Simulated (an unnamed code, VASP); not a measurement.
# Cross-check of InSe between VASP and the unnamed code

Wanted: the spread between two codes on one cell, functional and k mesh. The cell is taken from a series of runs on this material, whose earlier steps may have relaxed, scaled, displaced or heated it; both programs get it as it stands.

Main program and level: unnamed code; plane waves, with VASP 6.6.1 beside it; PBEsol.

### 1. Starting point

The cell holds 4 atoms: 2 In and 2 Se. Cell: a = 4.156 Å, b = 4.037 Å, c = 34.100 Å, α = 90.0°, β = 90.0°, γ = 121.0°. Vacuum lies along c.

### 2. The unnamed code: zone-centre phonons, PBEsol

The unnamed code runs on its PAW soft_1 files.

Second derivatives magnify differences that forces hide, and they need a tight electronic threshold.

Contents of input.yaml:

```yaml
crystal:
  lattice:
    - [4.1559295057, 0.0, 0.0]
    - [-2.0779647529, 3.4607120465, 0.0]
    - [0.0, 0.0, 34.09996]
  atoms:
    - { symbol: In, position: [0.3309855104, 0.6619710208, 0.3633177691] }
    - { symbol: In, position: [0.3309855104, 0.6619710208, 0.281844278] }
    - { symbol: Se, position: [0.6690144896, 0.3380289792, 0.3996179227] }
    - { symbol: Se, position: [0.6690144896, 0.3380289792, 0.2455441244] }
  periodic: [true, true, false]
kpoints:
  mp_grid: { grid: [9, 9, 1] }
hamiltonian:
  xc: pbesol
  pseudopotentials: { kind: paw, paw: { folder: soft_1 }, xc_functional: pbe }
scf:
  occupations: { method: fixed }
output:
  eigenvalues: true
phonons:
  method: dfpt
```

Started as:

```sh
dft run input.yaml --threads 4 --pin off --max-ram 16384MiB --backend cpu --events-out ev --progress --plain --runs-dir out
```

Numbers of over 12 decimals in the logs are rounded to 6 here.

What it wrote:

```text
Warning: crystal.symmetry: narrowed to the stabiliser of the run's FFT grids — unitary ops 4 → 2. A phonons.method: dfpt run fills in the rows of the dynamical matrix that it does not solve by its symmetry operations, which is exact only for operations that map its FFT grids onto themselves: filled in by any other, the frequencies could depend on the order in which like atoms are typed, or, by more than the grids' own error, on where the crystal sits among the grids' points. Excluded: 2 operations. The run can therefore solve more perturbations, solve them on more k-points, or both, and cost more. [rest of the remark cut]
Engine: dft, aarch64-unknown-linux-gnu
Pseudopotentials: kind: paw
Pseudopotential: In, paw, valence charge 13, recommended cutoff 420 eV (normal), soft_1/In.paw
Pseudopotential: Se, paw, valence charge 16, recommended cutoff 420 eV (normal), soft_1/Se.paw
Functional definition: PBEsol
  exchange = pbesol_x
  correlation = pbesol_c
Crystal: 4 atoms, lattice volume = 490.442 Å³
Basis set: ecut = 420 eV, 9529 PW (Γ), exchange–correlation on 60×60×480 points (8 copies of the dense FFT grid, shifted against one another)
Bands: 35, of which v1, the nominal top of the filled ones, is band 29 counted from 1 (28 counted from 0)
Symmetry: 4 space group operations
k-points: 25 of 81 (irreducible under 2 space group operations, time reversal used)
Non-local potential: In, projectors of the file, l = 0: 2, l = 1: 2, l = 2: 2, l = 3: 1
Non-local potential: Se, projectors of the file, l = 0: 2, l = 1: 2, l = 2: 3, l = 3: 1
PAW form: soft (Blöchl's): semilocal exchange-correlation on the pseudo side does not see the compensation charge
PAW frozen core: In, regenerated for the run's functional, and the local potential with it (the file was generated under x = pbe(κ = 0.804, μ = 0.219515), c = pbe(β = 0.066725))
PAW frozen core: Se, regenerated for the run's functional, and the local potential with it (the file was generated under x = pbe(κ = 0.804, μ = 0.219515), c = pbe(β = 0.066725))
PAW one-centre angular grid: In, 590 points (default); XC on 64 Gauss nodes
PAW one-centre angular grid: Se, 590 points (default); XC on 64 Gauss nodes
Initial density: superposition of atomic densities (neutral atoms: chi_scale 0, normalization atom)
Initial wavefunctions: pseudopotential atomic-orbital guess
Functional: x = pbesol(κ = 0.804, μ = 0.123457), c = pbesol(β = 0.046)
iter 1 solved again at ethr=3.03e-3 eV; its pass at ethr=3.10e-3 eV (dr2=1.76e0 eV) is discarded
SCF iter   1: F=—  HF=-21901.706009 eV  |F-HF|=—  |Δ(HF+E_count)|=         —  Δρ=1.41e-2  dr2=1.77e0  ethr=3.03e-3  ⟨swp⟩=1.0  Hψ=4660  notcnv=0  defer=82
preconditioner: auto → Resta (q_TF=auto, 1.911 Å⁻¹)  ε∞=1.6  [insulator: Δε(μ)=1.440 eV  Ē_g=13.501 eV  n_scr=70 (ndim 8)  ℏωp=10.3 eV  f_vac=0.735  ε∞_Penn≈1.6  vacuum switching on, ρ_ref=1.3e-2 e/Å³]
SCF iter   2: F=—  HF=-21901.308394 eV  |F-HF|=—  |Δ(HF+E_count)|=   3.98e-1  Δρ=7.19e-3  dr2=5.25e-1  ethr=3.03e-3  ⟨swp⟩=4.2  Hψ=1703  notcnv=0  defer=100
SCF iter   3: F=—  HF=-21901.240843 eV  |F-HF|=—  |Δ(HF+E_count)|=   6.76e-2  Δρ=3.95e-3  dr2=1.40e-1  ethr=9.06e-4  ⟨swp⟩=4.3  Hψ=1747  notcnv=0  defer=99
SCF iter   4: F=—  HF=-21901.222695 eV  |F-HF|=—  |Δ(HF+E_count)|=   1.81e-2  Δρ=1.64e-3  dr2=1.51e-2  ethr=2.42e-4  ⟨swp⟩=3.6  Hψ=1374  notcnv=0  defer=100
SCF iter   5: F=—  HF=-21901.220959 eV  |F-HF|=—  |Δ(HF+E_count)|=   1.74e-3  Δρ=3.75e-4  dr2=7.12e-4  ethr=2.60e-5  ⟨swp⟩=2.5  Hψ=1239  notcnv=0  defer=100
SCF iter   6: F=—  HF=-21901.221163 eV  |F-HF|=—  |Δ(HF+E_count)|=   2.04e-4  Δρ=1.11e-4  dr2=4.19e-5  ethr=1.23e-6  ⟨swp⟩=3.5  Hψ=2085  notcnv=0  defer=100
SCF iter   7: F=—  HF=-21901.221167 eV  |F-HF|=—  |Δ(HF+E_count)|=   4.12e-6  Δρ=3.22e-5  dr2=2.85e-6  ethr=7.23e-8  ⟨swp⟩=2.3  Hψ=1432  notcnv=0  defer=100
SCF iter   8: F=—  HF=-21901.221203 eV  |F-HF|=—  |Δ(HF+E_count)|=   3.64e-5  Δρ=7.37e-6  dr2=2.81e-7  ethr=4.91e-9  ⟨swp⟩=3.0  Hψ=1787  notcnv=0  defer=100
SCF iter   9: F=—  HF=-21901.221203 eV  |F-HF|=—  |Δ(HF+E_count)|=   1.77e-7  Δρ=2.76e-6  dr2=2.70e-8  ethr=4.85e-10  ⟨swp⟩=3.0  Hψ=1742  notcnv=0  defer=100
SCF iter  10: F=—  HF=-21901.221203 eV  |F-HF|=—  |Δ(HF+E_count)|=   4.61e-9  Δρ=6.28e-7  dr2=2.17e-9  ethr=4.65e-11  ⟨swp⟩=3.2  Hψ=1917  notcnv=0  defer=100
SCF iter  11: F=—  HF=-21901.221203 eV  |F-HF|=—  |Δ(HF+E_count)|=  1.02e-10  Δρ=1.30e-7  dr2=1.05e-10  ethr=3.74e-12  ⟨swp⟩=2.9  Hψ=1609  notcnv=0  defer=100
SCF iter  12: F=-21901.221203 eV  HF=-21901.221203 eV  |F-HF|=1.13e-10  |Δ(HF+E_count)|=  9.46e-11  Δρ=3.72e-8  dr2=1.08e-11  ethr=1.00e-12  ⟨swp⟩=25.0  Hψ=8028  notcnv=0
SCF 1 converged in 12 iterations: F = -21901.221203 eV  dr2 = 1.08e-11
  greatest PAW one-centre occupation: 1.000 electrons in one spin orbital (limit 2), on the Se atom at site 2 (counted from 0), in its partial waves of l = 2
DFPT response loops at Γ: preconditioner auto → none (the input reference at scf.mixing.eps_inf says where Resta's filter doesn't serve); β = 0.50; Broyden in place of MSR1
SCF converged after 12 iterations
Free energy (F): -21901.221203 eV
Harris-Foulkes:  -21901.221203 eV  (|F-HF|=1.13e-10)
Internal energy: -21901.221203 eV  (E = F + TS)
E sigma→0 (E₀):  -21901.221203 eV
Fermi energy:    -5.895195 eV
--- Per-component energies (eV) ---
  E_band       = -1637.590059
  E_kinetic    = 657.361068
  E_local      = -134923.588355  (includes V_loc(G=0)·N_el)
  E_nonlocal   = -48.221033
  E_hartree    = 66984.232482
  E_xc         = -451.026579
  E_vxc        = -357.882724  (∫ρ·V_xc dr)
  E_paw        = -12448.955602  (= ΣΔE_a)
  E_vpaw       = -933.723157  (= ΣTr[D̂ρ^β])
  E_aug_tail   = -0.000471  (compensation charges beyond the density's cutoff)
  E_ewald      = 58326.488576
  E_core_change = 2.488711  (= ΣΔE_core)
  E_smearing   = -0.000000  (= −TS)
  E_closure    = 0.000000  (closes the sum)
  Σ components = -21901.221203   (vs F -21901.221203, Δ=0.00e0)
--- Band table (eV; the first three rows and the last of 25) ---
  k-point 0: bands = [... 25 lower, -6.6316, -6.5136, -6.4328, -5.9768, -4.6128, -3.4542, -1.2644 (-1.2644°), -1.0275 (-1.0275°), ... 2 higher]
  k-point 1: bands = [... 25 lower, -7.0403, -6.8832, -6.7744, -5.8952, -4.0169, -2.9333, -1.6068 (-1.6068°), -1.1281 (-1.1280°), ... 2 higher]
  k-point 2: bands = [... 25 lower, -7.6185, -7.2470, -7.0990, -5.9308, -3.4813, -3.1635, -1.3662 (-1.3662°), -1.0404 (-1.0404°), ... 2 higher]
  k-point 24: bands = [... 25 lower, -8.3224, -8.0492, -7.4782, -6.4258, -2.8681, -2.8417, -1.8814, -0.5282, ... 2 higher]
  ° read free of the cell's end (the report's vacuum.weakly_bound_levels)
--- Phonons (Γ-DFPT): 12 representative perturbations + reference, on 25 of 81 k-points (Σ response iterations 45) ---
  ASR residual: 6.375e-5 → 0.000e0 eV/Å²; symmetrization residual: 3.432e-5 eV/Å²
  The last average, over the group as it would stand without the narrowing to the FFT grids, took up to 1.182e-5 eV/Å² of the zone centre's force constants
  ASR residual per site (eV/Å²): 3.31e-5 3.06e-5 5.65e-5 6.37e-5
  Γ frequencies (cm⁻¹): 0.00 0.00 0.00 35.70 36.73 103.74 163.27 165.73 167.75 169.82 190.07 218.68
  non-analytic LO–TO correction: not included (Born effective charges unavailable; polar crystals: no LO–TO splitting at Γ)
```

The job ended after 3 min (4 threads of Arm Neoverse V1, shared host; peak memory 2 GiB).

(Continued in part 2 of 3.)

[Lines on the potential files, build, host, timing and source positions are cut from VASP's logs without a mark.]

[Logs are printed without paths, hosts, clocks, repeated set-up lines and the standing remarks that a program may print on its own settings, such as how far it seeks lower states.]

[Hosts, paths, dates, database ids (printed as entryN), source tags and the programs' standing remarks are cut or masked in the printed files.]

[VASP runs that did not converge can be left out without a line of their own.]
